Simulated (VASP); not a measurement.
WSe2 (2H layered) is relaxed at rising pressure, each step from the one before. Symmetry mostly holds the structure type, and other phases were not tried. The k-mesh is the same at every pressure.

Data:

```cif
data_Se4W2
_chemical_formula_sum 'W2 Se4'
_space_group_name_H-M_alt 'P 1'
_space_group_IT_number 1
_cell_length_a 3.32393
_cell_length_b 3.32393
_cell_length_c 14.75729
_cell_angle_alpha 90.000
_cell_angle_beta 90.000
_cell_angle_gamma 120.000
loop_
_space_group_symop_operation_xyz
  'x, y, z'
loop_
_atom_site_label
_atom_site_type_symbol
_atom_site_fract_x
_atom_site_fract_y
_atom_site_fract_z
_atom_site_occupancy
W1 W 0.33333 0.66667 0.25000 1
W2 W 0.66667 0.33333 0.75000 1
Se1 Se 0.33333 0.66667 0.86379 1
Se2 Se 0.66667 0.33333 0.36379 1
Se3 Se 0.66667 0.33333 0.13621 1
Se4 Se 0.33333 0.66667 0.63621 1
```

Calculation: PBE GGA, VASP's PBE PAW potentials (set 64) (plane waves; VASP). Run with 500 eV cut-off, 8×8×2 Γ-centred mesh, Gaussian smearing of 0.050 eV, potentials W_sv Se.

Without a dispersion term in the relaxation, distances and binding between the weakly bound layers, chains or molecules are unreliable, and so is what depends on them.

| P (GPa) | V (Å³/atom) | H − H(0) (eV/atom) | space group | k-mesh |
|---|---|---|---|---|
| 0 | 23.53 | 0.000 | P6_3/mmc | 8×8×2 |
| 5 | ? | ? | P6_3/mmc | 8×8×2 |
| 10 | 18.43 | 1.240 | P6_3/mmc | 8×8×2 |
| 20 | ? | ? | P6_3/mmc | 8×8×2 |
| 30 | 16.13 | 3.379 | P6_3/mmc | 8×8×2 |
| 45 | 15.12 | 4.839 | P6_3/mmc | 8×8×2 |

Question: Complete the blanks.

Answer: 
- 5, V (Å³/atom): 19.53
- 5, H − H(0) (eV/atom): 0.648
- 20, V (Å³/atom): 17.05
- 20, H − H(0) (eV/atom): 2.344

Pressures at which the relaxation failed are left out.

The compound is WSe2 in the 2H layered structure.
